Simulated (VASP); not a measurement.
# Bismuthene and its bilayer, part 2 of 5

Aim: relax bismuthene, place its levels against the vacuum, then find how two sheets stack and bind.

VASP 6.6.1, plane waves and PAW; the level of theory is named at each step.

So far. Step 2 (Relaxing the monolayer): The run ended after 6 ionic steps, 0.007 eV below its first step, once forces and stress met EDIFFG = -0.015. Step 3 (A second relaxation): The start already met the threshold, so nothing moved.

### 4. Potential and states of the slab

Level of this step: PBE with D3(BJ); plane waves and PAW (Bi) (VASP).

A static run writes the electrostatic potential without exchange and correlation (LVHAR), which is flat in the vacuum and gives the level to count from. The dipole correction cancels the field that unlike faces would set up across the vacuum.

INCAR

```
SYSTEM = Bi
PREC = Normal
ENCUT = 350
EDIFF = 1E-06
NELM = 120
ISMEAR = 0
SIGMA = 0.03
LREAL = .FALSE.
ALGO = Fast
GGA = PE
IVDW = 12
NBANDS = 11
LORBIT = 11
LWAVE = .FALSE.
LCHARG = .TRUE.
IDIPOL = 3
LDIPOL = .TRUE.
DIPOL = 0.5 0.5 0.5
LVHAR = .TRUE.
LVACPOTAV = .TRUE.
NEDOS = 1500
LELF = .TRUE.
```

POSCAR

```
Bi
1.0
    4.2758563424      0.0000000000      0.0000000000
   -2.1379281712      3.7030002154      0.0000000000
    0.0000000000      0.0000000000     22.0000000000
Bi
2
Direct
    0.3333333333      0.6666666667      0.4600850262
    0.6666666667      0.3333333333      0.5399149738
```

KPOINTS

```
Automatic mesh
0
Gamma
9 9 1
0 0 0
```

KPOINTS_OPT

```
Line mode
14
Line-mode
Reciprocal
  0.00000000   0.00000000   0.00000000 GAMMA
  0.50000000   0.00000000   0.00000000 M

  0.50000000   0.00000000   0.00000000 M
  0.33333333   0.33333333   0.00000000 K

  0.33333333   0.33333333   0.00000000 K
  0.00000000   0.00000000   0.00000000 GAMMA
```

The projector-augmented-wave data sets are Bi (PBE family, release 64).

Started as:

```bash
$ mpirun -np 4 vasp_std
```

Output:

```text
[banner, memory and clock lines left out]
running    4 mpi-ranks, on    1 nodes
 distrk:  each k-point on    4 cores,    1 groups
 distr:  one band on    1 cores,    4 groups

 POSCAR found type information on POSCAR Bi
 POSCAR found :  1 types and       2 ions
 LDA part: xc-table for (Slater+PW92), standard interpolation
|                                                                             |
|           W    W    AA    RRRRR   N    N  II  N    N   GGGG   !!!           |
|           W    W   A  A   R    R  NN   N  II  NN   N  G    G  !!!           |
|           W    W  A    A  R    R  N N  N  II  N N  N  G       !!!           |
|           W WW W  AAAAAA  RRRRR   N  N N  II  N  N N  G  GGG   !            |
|           WW  WW  A    A  R   R   N   NN  II  N   NN  G    G                |
|           W    W  A    A  R    R  N    N  II  N    N   GGGG   !!!           |
|                                                                             |
|     The number of bands has been changed from the values supplied in        |
|     The orbitals not found in the WAVECAR file will be initialized with     |
|     random numbers, which is usually adequate. For correlated               |
|     calculations, however, you should redo the groundstate calculation.     |
|     I found NBANDS = 11. Now, NBANDS = 12.                                  |
|                                                                             |

 POSCAR, INCAR and KPOINTS ok, starting setup
 FFT: planning ... GRIDC
 FFT: planning ... GRID_SOFT
 FFT: planning ... GRID
 WAVECAR not read
 entering main loop
       N       E                     dE             d eps       ncg     rms          rms(c)
DAV:   1     0.509710513920E+02    0.50971E+02   -0.21546E+03   288   0.382E+02
DAV:   2    -0.175449862876E+01   -0.52726E+02   -0.50426E+02   456   0.747E+01
DAV:   3    -0.737994346321E+01   -0.56254E+01   -0.56065E+01   380   0.325E+01
DAV:   4    -0.758847260780E+01   -0.20853E+00   -0.20850E+00   384   0.671E+00
DAV:   5    -0.759624492542E+01   -0.77723E-02   -0.77723E-02   440   0.142E+00    0.263E+00
RMM:   6    -0.755056523499E+01    0.45680E-01   -0.16477E-02   357   0.671E-01    0.156E+00
RMM:   7    -0.751702887309E+01    0.33536E-01   -0.49622E-02   384   0.115E+00    0.141E-01
RMM:   8    -0.751588243018E+01    0.11464E-02   -0.70320E-03   403   0.461E-01    0.609E-02
RMM:   9    -0.751544413411E+01    0.43830E-03   -0.12013E-03   421   0.184E-01    0.459E-02
RMM:  10    -0.751534418147E+01    0.99953E-04   -0.38267E-04   390   0.814E-02    0.259E-02
RMM:  11    -0.751553663048E+01   -0.19245E-03   -0.11011E-04   395   0.469E-02    0.133E-02
RMM:  12    -0.751601833884E+01   -0.48171E-03   -0.12571E-04   391   0.435E-02    0.173E-02
RMM:  13    -0.751621778034E+01   -0.19944E-03   -0.31410E-05   386   0.230E-02    0.426E-03
RMM:  14    -0.751633803797E+01   -0.12026E-03   -0.10523E-05   383   0.135E-02    0.525E-03
RMM:  15    -0.751638189914E+01   -0.43861E-04   -0.32061E-06   342   0.721E-03    0.205E-03
RMM:  16    -0.751639865084E+01   -0.16752E-04   -0.11549E-06   327   0.401E-03    0.627E-04
RMM:  17    -0.751640247933E+01   -0.38285E-05   -0.35897E-07   316   0.248E-03    0.192E-04
RMM:  18    -0.751640347250E+01   -0.99316E-06   -0.10795E-07   287   0.167E-03
|                                                                             |
|           W    W    AA    RRRRR   N    N  II  N    N   GGGG   !!!           |
|           W    W   A  A   R    R  NN   N  II  NN   N  G    G  !!!           |
|           W    W  A    A  R    R  N N  N  II  N N  N  G       !!!           |
|           W WW W  AAAAAA  RRRRR   N  N N  II  N  N N  G  GGG   !            |
|           WW  WW  A    A  R   R   N   NN  II  N   NN  G    G                |
|           W    W  A    A  R    R  N    N  II  N    N   GGGG   !!!           |
|                                                                             |
|     Did not find any points to average over, which means that no vacuum     |
|     field-free region was found. Please increase the size of  your cell     |
|     in the dimension of the dipole correction to obtain accurate            |
|     workfunction values.                                                    |
|                                                                             |

   1 F= -.79679096E+01 E0= -.79679096E+01  d E =-.833919E-11
 Start KPOINTS_OPT (optional k-point list driver)
k-point batch [1-12\42]
       N       E                     dE             ncg
DAV:   1    -0.262891040018E+03   -0.12188E+04      288
DAV:   2    -0.786247524548E+03   -0.52336E+03      464
DAV:   3    -0.849209947639E+03   -0.62962E+02      368
DAV:   4    -0.851617838092E+03   -0.24079E+01      372
DAV:   5    -0.851723015438E+03   -0.10518E+00      424
DAV:   6    -0.851725414765E+03   -0.23993E-02      384
DAV:   7    -0.851725473175E+03   -0.58411E-04      424
DAV:   8    -0.851725473964E+03   -0.78806E-06      328
[...]
k-point batch [37-42\42]
       N       E                     dE             ncg
DAV:   1     0.906581222751E+03   -0.31010E+03      144
DAV:   2     0.686292743592E+03   -0.22029E+03      248
DAV:   3     0.660240340419E+03   -0.26052E+02      184
DAV:   4     0.659247929970E+03   -0.99241E+00      168
DAV:   5     0.659204314873E+03   -0.43615E-01      204
DAV:   6     0.659203527936E+03   -0.78694E-03      184
DAV:   7     0.659203503692E+03   -0.24244E-04      212
DAV:   8     0.659203503288E+03   -0.40421E-06      140
```

Run time: 28 s. Hardware: 4 MPI ranks of AMD EPYC 7R43, shared host; peak memory 0.46 GiB; 1.7 min of CPU time.

OUTCAR, selected parts (step 4):

```text
The static configuration has the point symmetry D_3d.

 Found     12 irreducible k-points:

   k-points           NKPTS =     12   k-points in BZ     NKDIM =     12   number of bands    NBANDS=     12

   NELECT =      10.0000    total number of electrons

 E-fermi :  -2.0156

 k-point     1 :       0.0000    0.0000    0.0000
  band No.  band energies     occupation
      1     -14.7115      2.00000
      2     -10.7180      2.00000
      3      -3.1656      2.00000
      4      -2.1419      2.00000
      5      -2.1419      2.00000
      6      -1.5826      0.00000
      7       0.3970      0.00000
      8       0.3970      0.00000
      9       1.5008      0.00000
     10       1.5156      0.00000
    ...

 k-point     2 :       0.1111    0.0000    0.0000
  band No.  band energies     occupation
      1     -14.5983      2.00000
      2     -10.7534      2.00000
      3      -3.3200      2.00000
      4      -3.1223      2.00000
      5      -2.4108      2.00000
      6      -0.7654      0.00000
      7       0.0406      0.00000
      8       0.6111      0.00000
      9       1.6640      0.00000
     10       1.7196      0.00000
    ...

 Edisp (eV)   -0.45151

  Total      -0.00481    -0.00481    -0.01111     0.00000     0.00000     0.00000
  in kB      -0.02214    -0.02214    -0.05108     0.00000     0.00000     0.00000
  external pressure =       -0.03 kB  Pullay stress =        0.00 kB

 POSITION                                       TOTAL-FORCE (eV/Angst)
 -----------------------------------------------------------------------------------
     -0.00000      2.46867     10.12187        -0.000000     -0.000000      0.003878
      2.13793      1.23433     11.87813         0.000000      0.000000     -0.003878
 -----------------------------------------------------------------------------------
    total drift:                                0.000000      0.000000     -0.000000

  FREE ENERGIE OF THE ION-ELECTRON SYSTEM (eV)
  ---------------------------------------------------
  free  energy   TOTEN  =        -7.9679096493 eV

  energy  without entropy=       -7.9679096493  energy(sigma->0) =       -7.96790965

 vacuum level on the upper side and lower side of the slab         1.874         1.874

[... 10 parts as in an earlier step ...]

[... 4 further parts left out ...]
```

This step gave:

```yaml
fermi_energy: -2.016 eV
least_gap_on_mesh_and_path: 0.5592 eV
least_direct_gap_on_mesh_and_path: 0.5592 eV
vacuum_levels: 1.874, 1.874 eV
ionisation_potentials_of_the_upper_and_lower_face: 4.016, 4.016 eV
electron_affinities_of_the_upper_and_lower_face: 3.457, 3.457 eV
```

Electronic bands along the path, in eV, zero at the valence-band top; v1 is the highest filled band, c1 the lowest empty one:

| point | v4 | v3 | v2 | v1 | c1 | c2 | c3 | c4 |
| --- | --- | --- | --- | --- | --- | --- | --- | --- |
| Γ | -8.58 | -1.02 | 0.00 | 0.00 | 0.56 | 2.54 | 2.54 | 3.64 |
| 0.46 of the way | -8.78 | -2.43 | -1.00 | -0.82 | 0.87 | 2.71 | 3.06 | 4.14 |
| M | -9.68 | -3.29 | -1.88 | -1.50 | 1.30 | 1.98 | 3.12 | 4.66 |
| 0.54 of the way | -9.84 | -3.25 | -2.21 | -1.89 | 1.61 | 2.49 | 2.66 | 5.19 |
| K | -10.30 | -3.37 | -2.16 | -2.16 | 1.15 | 2.90 | 2.90 | 5.94 |
| 0.46 of the way | -9.02 | -2.67 | -2.08 | -1.01 | 1.64 | 2.21 | 3.04 | 4.60 |
| Γ | -8.58 | -1.02 | 0.00 | 0.00 | 0.56 | 2.54 | 2.54 | 3.64 |

The electronic bands as a text plot (rows in eV, shown from -8.0 to 3.7 only):

```
    3.4 |+                                                      +
    2.9 |    ++++++++++++++++++++++  +++++++++++++++++++++++++
    2.4 |++++  +++   +++++         ++       ++++   ++++       +++
    2.0 |    ++           +++++++++             +++    +++++++
    1.5 |    +++           ++++++  ++++     ++++   ++++++  +++
    1.0 | +++   +++++++++++            +++++                  ++
    0.5 |+                                                      +
    0.0 |****                                               *****
   -0.5 | *  *****                                         *  **
   -1.0 |*************                            ***************
   -1.4 |    ***     ***********              ****   ****  *
   -1.9 |       **        ********************     **    **
   -2.4 |         *                ****** ******  *  ****
   -2.9 |          *****                      *******
   -3.4 |               **********************
   -3.9 |
   -4.4 |
   -4.8 |
   -5.3 |
   -5.8 |
   -6.3 |
   -6.8 |
   -7.3 |
   -7.8 |
         Γ                   M           K                      Γ
```

Zero at the Fermi level. Planar average of the electrostatic potential against height:

| height (Å) | planar average of the electrostatic potential (eV) |
| --- | --- |
| 0 | 3.89 |
| 1 | 3.89 |
| 2 | 3.89 |
| 3 | 3.89 |
| 4 | 3.89 |
| 5 | 3.89 |
| 6 | 3.89 |
| 7 | 3.87 |
| 8 | 3.70 |
| 9 | 1.53 |
| 10 | -9.12 |
| 11 | -5.53 |
| 12 | -9.12 |
| 13 | 1.53 |
| 14 | 3.70 |
| 15 | 3.87 |
| 16 | 3.89 |
| 17 | 3.89 |
| 18 | 3.89 |
| 19 | 3.89 |
| 20 | 3.89 |
| 21 | 3.89 |

ELF in the ca plane at fractional y = 0.333, with atoms of Bi within 0.2 Å of it. It is the smooth field of the valence electrons, not physical close to the nuclei.

Ten even steps from '0' (0.00) to '9' (0.94), each cell a mean:
```
00000000000000000000012334566788887532000000
00000000000000000000000112467899999763200000
00000000000000000000000012357899999875210000
00000000000000000000000001357899999875310000
00000000000000000000000012367899999874210000
00000000000000000000001123467889998753100000
00000000000000000000113445566777776431000000
00000000000000000001235666665544332100000000
00000000000000000001346787764321100000000000
00000000000000000001246777765322100000000000
21000000000000000000134666665555443210000000
```
Columns run along c (16.0 Å, from fractional 0.04 to 0.77 of the cell), rows up along a (4.3 Å). Atoms in or near the plane, at fractional coordinates: Bi at (0.54, 0.67).

Valence density in the ca plane at fractional y = 0.333, with atoms of Bi within 0.2 Å of it. It is the smooth field of the valence electrons, not physical close to the nuclei.

Ten even steps from '0' (-0.08 e/Å³) to '9' (0.34 e/Å³), each cell a mean:
```
11111111111111111111122334567887643221111111
11111111111111111111122233468989974221111111
11111111111111111111112223478635995322111111
11111111111111111111112223478302896322111111
11111111111111111111112223478646995322111111
11111111111111111111122233468999964221111111
11111111111111111111222334566777542221111111
11111111111111111111222345655544322211111111
11111111111111111111223456655433222211111111
11111111111111111111223456655433222211111111
11111111111111111111222345555554322211111111
```
Columns run along c (16.0 Å, from fractional 0.04 to 0.77 of the cell), rows up along a (4.3 Å). Atoms in or near the plane, at fractional coordinates: Bi at (0.54, 0.67).

The vacuum level lies 4.02 eV above the highest filled level at the upper face; both faces agree, as the slab has next to no dipole.

The program found no field-free point at its default tolerance, but its printed level agrees with the flat part of the planar average.

### 5. The slab in a field, field -0.1

A field across the slab, with the atoms held, gives the electronic response: the dipole changes linearly with the field, and the energy has a linear term from the slab's own dipole and a quadratic one from its polarisability.

INCAR

```
SYSTEM = Bi
PREC = Normal
ENCUT = 350
EDIFF = 1E-06
NELM = 120
ISMEAR = 0
SIGMA = 0.03
LREAL = .FALSE.
ALGO = Fast
GGA = PE
IVDW = 12
NBANDS = 11
LORBIT = 11
LWAVE = .FALSE.
LCHARG = .FALSE.
KPAR = 4
IDIPOL = 3
LDIPOL = .TRUE.
DIPOL = 0.5 0.5 0.5
EFIELD = -0.1
```

POSCAR is that of step 4.

KPOINTS is that of step 4.

Started as:

```bash
$ mpirun -np 4 vasp_std
```

Output:

```text
[... set-up lines as in an earlier step ...]
 entering main loop
       N       E                     dE             d eps       ncg     rms          rms(c)
DAV:   1     0.494577718902E+02    0.49458E+02   -0.21095E+03   264   0.409E+02
DAV:   2    -0.168649239302E+01   -0.51144E+02   -0.48748E+02   403   0.763E+01
DAV:   3    -0.747213407661E+01   -0.57856E+01   -0.57661E+01   391   0.340E+01
DAV:   4    -0.760157827255E+01   -0.12944E+00   -0.12942E+00   307   0.609E+00
DAV:   5    -0.761199182009E+01   -0.10414E-01   -0.10413E-01   395   0.153E+00    0.263E+00
RMM:   6    -0.755458288693E+01    0.57409E-01   -0.33024E-02   304   0.831E-01    0.157E+00
RMM:   7    -0.752620059751E+01    0.28382E-01   -0.38792E-02   335   0.108E+00    0.382E-01
RMM:   8    -0.751923987952E+01    0.69607E-02   -0.12032E-02   358   0.629E-01    0.154E-01
RMM:   9    -0.751874259789E+01    0.49728E-03   -0.15813E-03   376   0.224E-01    0.710E-02
RMM:  10    -0.751743857334E+01    0.13040E-02   -0.15527E-03   347   0.164E-01    0.457E-02
RMM:  11    -0.751756483653E+01   -0.12626E-03   -0.23510E-04   382   0.735E-02    0.194E-02
RMM:  12    -0.751783797544E+01   -0.27314E-03   -0.27367E-04   340   0.624E-02    0.100E-02
RMM:  13    -0.751817245665E+01   -0.33448E-03   -0.71584E-05   348   0.370E-02    0.150E-02
RMM:  14    -0.751837331630E+01   -0.20086E-03   -0.23806E-05   355   0.230E-02    0.333E-03
RMM:  15    -0.751846675321E+01   -0.93437E-04   -0.84052E-06   321   0.117E-02    0.115E-03
RMM:  16    -0.751848806581E+01   -0.21313E-04   -0.30726E-06   294   0.661E-03    0.196E-03
RMM:  17    -0.751849818369E+01   -0.10118E-04   -0.85376E-07   283   0.396E-03    0.397E-04
RMM:  18    -0.751850072489E+01   -0.25412E-05   -0.35129E-07   265   0.252E-03    0.449E-04
RMM:  19    -0.751850155077E+01   -0.82588E-06   -0.97490E-08   248   0.175E-03
   1 F= -.79700077E+01 E0= -.79700077E+01  d E =-.855171E-19
```

The job ended after 15 s (4 MPI ranks; peak memory 0.67 GiB).

OUTCAR, selected parts (step 5):

```text
   NELECT =      10.0000    total number of electrons

 dipolmoment           0.000000      0.000000     -0.041913 electrons x Angstroem

 E-fermi :  -1.9627

 k-point     1 :       0.0000    0.0000    0.0000
  band No.  band energies     occupation
      1     -14.7126      2.00000
      2     -10.7190      2.00000
      3      -3.1671      2.00000
      4      -2.1430      2.00000
      5      -2.1430      2.00000
      6      -1.5839      0.00000
      7       0.3959      0.00000
      8       0.3959      0.00000
      9       1.2317      0.00000
     10       1.7389      0.00000
    ...

 Edisp (eV)   -0.45151

  Total      -0.00345    -0.00345    -0.01434     0.00000     0.00000     0.00000
  in kB      -0.01588    -0.01588    -0.06594     0.00000     0.00000     0.00000
  external pressure =       -0.03 kB  Pullay stress =        0.00 kB

 POSITION                                       TOTAL-FORCE (eV/Angst)
 -----------------------------------------------------------------------------------
     -0.00000      2.46867     10.12187         0.000000      0.000000      0.003499
      2.13793      1.23433     11.87813        -0.000000     -0.000000     -0.003499
 -----------------------------------------------------------------------------------
    total drift:                               -0.000000      0.000000      0.000020

  FREE ENERGIE OF THE ION-ELECTRON SYSTEM (eV)
  ---------------------------------------------------
  free  energy   TOTEN  =        -7.9700077276 eV

  energy  without entropy=       -7.9700077276  energy(sigma->0) =       -7.97000773

 vacuum level on the upper side and lower side of the slab         2.601         1.013

[... 8 parts as in an earlier step ...]

[... 9 further parts left out ...]
```

Numbers from this step:

```yaml
electronic_cycles: 19
free_energy_toten: -7.970 eV
fermi_energy: -1.963 eV
dipole_moment: 0, 0, -0.04191 e·Å
gap_on_the_k_mesh: 0.5591 eV
least_direct_gap_on_the_k_mesh: 0.5591 eV
```

VASP counts the dipole in electrons times Å, so a positive number points the physical dipole along −c. A positive EFIELD is likewise a physical field along −c.

Energy at zero smearing: -7.97001 eV.

### 6. The slab in a field, field 0.1

Changes to INCAR since step 5:

```diff
@@ -19,2 +19,2 @@
 DIPOL = 0.5 0.5 0.5
-EFIELD = -0.1
+EFIELD = 0.1
```

POSCAR is that of step 5.

KPOINTS is that of step 5.

Started as:

```bash
$ mpirun -np 4 vasp_std
```

Output:

```text
[... set-up lines as in an earlier step ...]
 entering main loop
       N       E                     dE             d eps       ncg     rms          rms(c)
DAV:   1     0.498466140765E+02    0.49847E+02   -0.21033E+03   264   0.409E+02
DAV:   2    -0.185228090875E+01   -0.51699E+02   -0.49527E+02   411   0.764E+01
DAV:   3    -0.747836943256E+01   -0.56261E+01   -0.56149E+01   380   0.337E+01
DAV:   4    -0.760167788495E+01   -0.12331E+00   -0.12329E+00   333   0.595E+00
[...]
RMM:  18    -0.751850057905E+01   -0.34227E-05   -0.32998E-07   268   0.262E-03    0.393E-04
RMM:  19    -0.751850161590E+01   -0.10368E-05   -0.11341E-07   248   0.183E-03    0.238E-04
RMM:  20    -0.751850182466E+01   -0.20876E-06   -0.34107E-08   202   0.141E-03
   1 F= -.79700080E+01 E0= -.79700080E+01  d E =-.894428E-19
```

The job ended after 18 s (4 MPI ranks; peak memory 0.7 GiB).

Parts of OUTCAR (step 6):

```text
 Edisp (eV)   -0.45151

  Total      -0.00336    -0.00336    -0.01412     0.00000    -0.00000     0.00000
  in kB      -0.01544    -0.01544    -0.06495     0.00000    -0.00000     0.00000
  external pressure =       -0.03 kB  Pullay stress =        0.00 kB

 POSITION                                       TOTAL-FORCE (eV/Angst)
 -----------------------------------------------------------------------------------
     -0.00000      2.46867     10.12187        -0.000000      0.000000      0.003485
      2.13793      1.23433     11.87813         0.000000      0.000000     -0.003485
 -----------------------------------------------------------------------------------
    total drift:                                0.000000     -0.000000     -0.000045

  FREE ENERGIE OF THE ION-ELECTRON SYSTEM (eV)
  ---------------------------------------------------
  free  energy   TOTEN  =        -7.9700080015 eV

  energy  without entropy=       -7.9700080015  energy(sigma->0) =       -7.97000800

[... 2 parts as in an earlier step ...]

[... 1 further part left out ...]
[key lines of the parts left out:]
E-fermi :  -1.9628
```

This step gave:

```yaml
electronic_cycles: 20
dipole_moment: 0, 0, 0.04194 e·Å
```

Energy at zero smearing: -7.97001 eV.

(Continued in part 3 of 5.)

[Lines on the potential files, build, host, timing and source positions are cut from VASP's logs without a mark.]

[Logs are printed without paths, hosts, clocks, repeated set-up lines and the standing remarks that a program may print on its own settings, such as how far it seeks lower states.]

[Hosts, paths, dates, database ids (printed as entryN), source tags and the programs' standing remarks are cut or masked in the printed files.]

[Runs that stopped without an error message from VASP are left out.]

[In band tables of VASP the shares of atoms and orbitals are scaled to a sum of 1 inside the atoms' spheres.]
